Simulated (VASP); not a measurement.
Band gaps of CdS (space group F-43m) from VASP (PAW), without and with spin-orbit coupling. Semilocal levels are at their own relaxed cell, hybrids and mBJ at PBE's; 0.00 means no gap at that level.

The cell of the PBEsol run:

```
CELL_PARAMETERS angstrom
      0.00000     2.91229     2.91229
      2.91229     0.00000     2.91229
      2.91229     2.91229     0.00000
ATOMIC_POSITIONS crystal
  Cd 0.00000 0.00000 0.00000
  S  0.25000 0.25000 0.25000
```

```tsv
level	gap without SOC (eV)	gap with SOC (eV)	shift (eV)
PBEsol	1.02	…	…
```

Q: What belongs in the gaps?

A: 
- PBEsol, gap with SOC (eV): 1.00
- PBEsol, shift (eV): -0.02

Only levels that ran to the end are used. Left out are those held back, those with too coarse a band path, GW runs whose mesh misses a band edge, hybrids' fits of cells that aren't cubic and levels without matching references; a question may draw on a part of the rest.

The structure comes from a measured CdS entry (F-43m) of the Crystallography Open Database, whose conditions weren't checked. It was relaxed first. Symmetry was kept, so distortions that lower it aren't found.
